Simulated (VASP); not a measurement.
Given:

```xyz
8
Lattice="6.4597 0.0000 0.0000 0.0000 6.4597 0.0000 0.0000 0.0000 6.4597" Properties=species:S:1:pos:R:3 pbc="T T T"
Mg     0.0000     0.0000     0.0000
Mg     3.2298     3.2298     0.0000
Mg     3.2298     0.0000     3.2298
Te     1.6338     1.5960     1.5960
Te     4.8259     4.8637     1.5960
Te     4.8259     1.5960     4.8637
Te     1.6338     4.8637     4.8637
Hg     0.0000     3.2298     3.2298
```

These are PBEsol GGA, VASP's PBE PAW potentials (set 64) (plane waves; VASP) values and carry that method's errors. Run with 400 eV cut-off, 4×4×4 Γ-centred mesh, tetrahedra with Blöchl corrections, potentials Mg Te Hg.

Unless said otherwise, spin-orbit coupling is left out, though it shifts the bands of the heavy elements here.

Q: Tabulate the total density of states (states/eV per cell) against energy (eV; zero at the valence-band maximum or, without a gap, the Fermi level).

A: 
```
E (eV)  DOS (states/eV)
------  ---------------
-9.99              25.0
-9.79              0.00
-9.49              0.00
-9.29              0.00
-8.99              0.00
-8.79              0.00
-8.49              0.00
-8.29              0.00
-7.99              0.00
-7.79              0.00
-7.48              0.00
-7.28              0.00
-6.98              0.00
-6.78              0.00
-6.48              0.00
-6.28              0.00
-5.98              38.5
-5.78              0.00
-5.48              0.00
-5.28              0.00
-5.08              0.00
-4.78              0.00
-4.58              0.06
-4.28              10.7
-4.08              0.00
-3.78              0.00
-3.57              0.00
-3.27              2.77
-3.07              13.5
-2.77              4.37
-2.57              2.57
-2.27              3.21
-2.07              2.33
-1.77              9.23
-1.57              9.33
-1.27              11.8
-1.07              16.0
-0.77              4.55
-0.57              8.99
-0.27              4.01
-0.07              0.39
0.13               0.00
0.44               0.00
0.64               0.00
0.94               0.00
1.14               0.00
1.44               0.05
1.64               0.16
1.94               0.44
2.14               1.56
2.44               3.21
2.64               2.21
2.94               0.49
3.14               1.60
3.44               5.31
3.64               8.31
3.94               7.79
4.14               4.46
4.45               1.79
4.65               1.64
```
Within 2 eV below the valence-band maximum the largest weight inside VASP's projection spheres is Te p.

The structure was generated: HgMg3Te4 was put into an ordered model structure (P-43m), which need not be its known phase. It was relaxed first.
